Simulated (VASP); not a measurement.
OSZICAR of a VASP run on WSe2 (2H layered):

### OSZICAR
```
...
DAV:   6    -0.163540139879E+03   -0.39662E-02   -0.91779E-03  1131   0.595E-01    0.523E-02
DAV:   7    -0.163540891997E+03   -0.75212E-03   -0.21687E-03  1089   0.334E-01    0.368E-02
DAV:   8    -0.163541394442E+03   -0.50245E-03   -0.15851E-04  1111   0.922E-02    0.169E-02
DAV:   9    -0.163541503383E+03   -0.10894E-03   -0.64732E-05  1172   0.592E-02    0.458E-03
DAV:  10    -0.163541537164E+03   -0.33781E-04   -0.13560E-05  1228   0.276E-02    0.362E-03
DAV:  11    -0.163541514711E+03    0.22453E-04   -0.84613E-06  1043   0.217E-02    0.238E-03
DAV:  12    -0.163541532483E+03   -0.17772E-04   -0.27819E-06   904   0.131E-02    0.148E-03
DAV:  13    -0.163541529668E+03    0.28151E-05   -0.18123E-07   580   0.317E-03    0.112E-03
DAV:  14    -0.163541530422E+03   -0.75377E-06   -0.34428E-08   601   0.117E-03
   3 F= -.16354153E+03 E0= -.16354153E+03  d E =-.323400E-01
       N       E                     dE             d eps       ncg     rms          rms(c)
DAV:   1    -0.163593701980E+03   -0.52172E-01   -0.24419E+00  1062   0.109E+01    0.122E+00
DAV:   2    -0.163560689649E+03    0.33012E-01   -0.13365E-01  1135   0.232E+00    0.590E-01
DAV:   3    -0.163556428418E+03    0.42612E-02   -0.19517E-02  1154   0.929E-01    0.417E-01
DAV:   4    -0.163553349921E+03    0.30785E-02   -0.64926E-03  1231   0.480E-01    0.132E-01
DAV:   5    -0.163555735375E+03   -0.23855E-02   -0.46588E-03  1228   0.494E-01    0.583E-02
DAV:   6    -0.163555891607E+03   -0.15623E-03   -0.44125E-04  1242   0.130E-01    0.219E-02
DAV:   7    -0.163555938957E+03   -0.47349E-04   -0.80374E-05  1264   0.537E-02    0.610E-03
DAV:   8    -0.163555924763E+03    0.14194E-04   -0.11005E-05  1149   0.263E-02    0.195E-03
DAV:   9    -0.163555946690E+03   -0.21927E-04   -0.38235E-06   885   0.162E-02    0.169E-03
DAV:  10    -0.163555938572E+03    0.81185E-05   -0.57058E-07   636   0.587E-03    0.690E-04
DAV:  11    -0.163555941153E+03   -0.25811E-05   -0.12781E-07   622   0.253E-03    0.334E-04
DAV:  12    -0.163555939903E+03    0.12504E-05   -0.48757E-08   580   0.147E-03    0.191E-04
DAV:  13    -0.163555940046E+03   -0.14318E-06   -0.11860E-08   545   0.777E-04
   4 F= -.16355594E+03 E0= -.16355594E+03  d E =-.144096E-01
       N       E                     dE             d eps       ncg     rms          rms(c)
DAV:   1    -0.163557530879E+03   -0.15910E-02   -0.64512E-02  1048   0.176E+00    0.200E-01
DAV:   2    -0.163556596318E+03    0.93456E-03   -0.35568E-03  1142   0.373E-01    0.963E-02
DAV:   3    -0.163556483473E+03    0.11284E-03   -0.52029E-04  1154   0.153E-01    0.691E-02
DAV:   4    -0.163556444162E+03    0.39312E-04   -0.20737E-04  1240   0.842E-02    0.206E-02
DAV:   5    -0.163556488551E+03   -0.44390E-04   -0.10158E-04  1268   0.697E-02    0.684E-03
DAV:   6    -0.163556496265E+03   -0.77134E-05   -0.60432E-06  1025   0.158E-02    0.392E-03
DAV:   7    -0.163556497738E+03   -0.14737E-05   -0.12127E-06   636   0.734E-03    0.991E-04
DAV:   8    -0.163556500400E+03   -0.26620E-05   -0.36811E-07   580   0.396E-03    0.575E-04
DAV:   9    -0.163556498843E+03    0.15577E-05   -0.84447E-08   552   0.186E-03    0.271E-04
DAV:  10    -0.163556499845E+03   -0.10026E-05   -0.28434E-08   538   0.110E-03    0.130E-04
DAV:  11    -0.163556498997E+03    0.84846E-06   -0.10012E-08   531   0.701E-04
   5 F= -.16355650E+03 E0= -.16355650E+03  d E =-.149686E-01
       N       E                     dE             d eps       ncg     rms          rms(c)
DAV:   1    -0.163573911629E+03   -0.17412E-01   -0.67560E-01   992   0.536E+00    0.686E-01
DAV:   2    -0.163563879712E+03    0.10032E-01   -0.75137E-02  1133   0.180E+00    0.311E-01
DAV:   3    -0.163563063100E+03    0.81661E-03   -0.41836E-03  1175   0.365E-01    0.178E-01
DAV:   4    -0.163562508157E+03    0.55494E-03   -0.14797E-03  1162   0.200E-01    0.808E-02
DAV:   5    -0.163562647973E+03   -0.13982E-03   -0.48326E-04  1027   0.166E-01    0.438E-02
DAV:   6    -0.163562705117E+03   -0.57144E-04   -0.40874E-04  1067   0.139E-01    0.146E-02
DAV:   7    -0.163562812335E+03   -0.10722E-03   -0.12801E-04  1081   0.818E-02    0.454E-03
DAV:   8    -0.163562819852E+03   -0.75173E-05   -0.11123E-05  1221   0.244E-02    0.192E-03
DAV:   9    -0.163562823070E+03   -0.32172E-05   -0.13235E-06   678   0.778E-03    0.921E-04
DAV:  10    -0.163562822408E+03    0.66151E-06   -0.22743E-07   573   0.321E-03
   6 F= -.16356282E+03 E0= -.16356282E+03  d E =-.632341E-02
       N       E                     dE             d eps       ncg     rms          rms(c)
DAV:   1    -0.163674445080E+03   -0.11162E+00   -0.60301E+00   992   0.160E+01    0.208E+00
DAV:   2    -0.163586793151E+03    0.87652E-01   -0.69661E-01  1126   0.546E+00    0.937E-01
DAV:   3    -0.163578688782E+03    0.81044E-02   -0.38444E-02  1146   0.110E+00    0.546E-01
DAV:   4    -0.163573732775E+03    0.49560E-02   -0.13875E-02  1148   0.596E-01    0.240E-01
DAV:   5    -0.163574867797E+03   -0.11350E-02   -0.43574E-03  1055   0.489E-01    0.133E-01
DAV:   6    -0.163575547515E+03   -0.67972E-03   -0.35461E-03  1068   0.409E-01    0.467E-02
DAV:   7    -0.163576382815E+03   -0.83530E-03   -0.13183E-03  1068   0.261E-01    0.170E-02
DAV:   8    -0.163576545047E+03   -0.16223E-03   -0.16053E-04  1181   0.916E-02    0.639E-03
DAV:   9    -0.163576564291E+03   -0.19244E-04   -0.15985E-05  1032   0.266E-02    0.333E-03
DAV:  10    -0.163576565581E+03   -0.12899E-05   -0.19377E-06   732   0.103E-02    0.929E-04
DAV:  11    -0.163576568132E+03   -0.25505E-05   -0.45622E-07   552   0.506E-03    0.551E-04
DAV:  12    -0.163576567055E+03    0.10762E-05   -0.18623E-07   538   0.360E-03    0.456E-04
DAV:  13    -0.163576567889E+03   -0.83405E-06   -0.50487E-08   517   0.153E-03
   7 F= -.16357657E+03 E0= -.16357657E+03  d E =-.200689E-01
       N       E                     dE             d eps       ncg     rms          rms(c)
DAV:   1    -0.163961483239E+03   -0.38492E+00   -0.23668E+01   999   0.317E+01    0.421E+00
DAV:   2    -0.163631294347E+03    0.33019E+00   -0.28645E+00  1172   0.110E+01    0.190E+00
DAV:   3    -0.163594377966E+03    0.36916E-01   -0.15977E-01  1163   0.220E+00    0.112E+00
DAV:   4    -0.163573758635E+03    0.20619E-01   -0.55616E-02  1133   0.118E+00    0.496E-01
DAV:   5    -0.163577568837E+03   -0.38102E-02   -0.17236E-02  1048   0.936E-01    0.252E-01
DAV:   6    -0.163579606971E+03   -0.20381E-02   -0.16558E-02  1068   0.874E-01    0.945E-02
DAV:   7    -0.163584590517E+03   -0.49835E-02   -0.67244E-03  1054   0.586E-01    0.321E-02
DAV:   8    -0.163585286947E+03   -0.69643E-03   -0.60600E-04  1166   0.180E-01    0.131E-02
DAV:   9    -0.163585384117E+03   -0.97170E-04   -0.66742E-05  1139   0.555E-02    0.901E-03
DAV:  10    -0.163585390550E+03   -0.64325E-05   -0.10940E-05  1066   0.225E-02    0.280E-03
DAV:  11    -0.163585408976E+03   -0.18426E-04   -0.47767E-06   927   0.157E-02    0.125E-03
DAV:  12    -0.163585408143E+03    0.83261E-06   -0.73978E-07   678   0.679E-03
   8 F= -.16358541E+03 E0= -.16358541E+03  d E =-.289091E-01
       N       E                     dE             d eps       ncg     rms          rms(c)
DAV:   1    -0.163849055667E+03   -0.26365E+00   -0.72217E+00  1063   0.227E+01    0.476E+00
DAV:   2    -0.163608945361E+03    0.24011E+00   -0.16702E+00  1191   0.824E+00    0.152E+00
DAV:   3    -0.163560381801E+03    0.48564E-01   -0.20075E-01  1183   0.199E+00    0.592E-01
DAV:   4    -0.163555130979E+03    0.52508E-02   -0.35870E-02  1076   0.113E+00    0.430E-01
DAV:   5    -0.163559084915E+03   -0.39539E-02   -0.10393E-02  1232   0.716E-01    0.228E-01
DAV:   6    -0.163564806205E+03   -0.57213E-02   -0.14967E-02  1102   0.730E-01    0.758E-02
DAV:   7    -0.163567088380E+03   -0.22822E-02   -0.32929E-03  1072   0.401E-01    0.382E-02
DAV:   8    -0.163567810493E+03   -0.72211E-03   -0.30633E-04  1083   0.128E-01    0.199E-02
DAV:   9    -0.163568017858E+03   -0.20736E-03   -0.94271E-05  1090   0.659E-02    0.634E-03
DAV:  10    -0.163568013370E+03    0.44878E-05   -0.10115E-05  1126   0.228E-02    0.339E-03
DAV:  11    -0.163568041072E+03   -0.27702E-04   -0.33816E-06   906   0.133E-02    0.216E-03
DAV:  12    -0.163568046103E+03   -0.50311E-05   -0.33668E-06   920   0.129E-02    0.168E-03
DAV:  13    -0.163568049026E+03   -0.29230E-05   -0.22086E-07   517   0.345E-03    0.114E-03
DAV:  14    -0.163568048495E+03    0.53103E-06   -0.10727E-07   517   0.230E-03
   9 F= -.16356805E+03 E0= -.16356805E+03  d E =0.173596E-01
       N       E                     dE             d eps       ncg     rms          rms(c)
DAV:   1    -0.163759175331E+03   -0.19113E+00   -0.45094E+00  1048   0.178E+01    0.383E+00
DAV:   2    -0.163593633884E+03    0.16554E+00   -0.86943E-01  1122   0.619E+00    0.116E+00
DAV:   3    -0.163583063640E+03    0.10570E-01   -0.89120E-02  1132   0.147E+00    0.457E-01
DAV:   4    -0.163574962079E+03    0.81016E-02   -0.17791E-02  1083   0.831E-01    0.357E-01
DAV:   5    -0.163581996427E+03   -0.70343E-02   -0.54007E-03  1131   0.600E-01    0.190E-01
DAV:   6    -0.163585006084E+03   -0.30097E-02   -0.79834E-03  1072   0.586E-01    0.439E-02
DAV:   7    -0.163586134894E+03   -0.11288E-02   -0.16704E-03  1100   0.296E-01    0.253E-02
DAV:   8    -0.163586428647E+03   -0.29375E-03   -0.77385E-05  1153   0.642E-02    0.155E-02
DAV:   9    -0.163586554008E+03   -0.12536E-03   -0.59772E-05  1020   0.578E-02    0.475E-03
DAV:  10    -0.163586573223E+03   -0.19214E-04   -0.94147E-06  1125   0.222E-02    0.297E-03
DAV:  11    -0.163586569646E+03    0.35768E-05   -0.21500E-06   697   0.108E-02    0.183E-03
DAV:  12    -0.163586574688E+03   -0.50420E-05   -0.22842E-06   756   0.111E-02    0.453E-04
DAV:  13    -0.163586573993E+03    0.69479E-06   -0.17313E-07   545   0.287E-03
  10 F= -.16358657E+03 E0= -.16358657E+03  d E =-.116585E-02
```

**Question.** Which electronic solver shows in the log?

**Answer.** It is blocked Davidson (ALGO = Normal, or the opening steps of other solvers). The INCAR had ALGO = Normal.

**Question.** Can the final energy be trusted as converged?

**Answer.** The relaxation converged, but its final energy should be recomputed in a fresh run at the final cell. It stopped with EDIFF = 1E-6, NELM = 100, NSW = 60 and EDIFFG = -0.02 after 10 ionic steps (r2SCAN meta-GGA, plane waves, VASP's PBE PAW potentials (set 64)). Energy and stress use the plane-wave basis of the starting cell, while the volume grew from 120.6 to 130.0 Å³, which lowers the effective cutoff.

The compound is WSe2 in the 2H layered structure. This run relaxes it. Symmetry was kept, so distortions that lower it aren't found. The start is the result of an earlier pass.
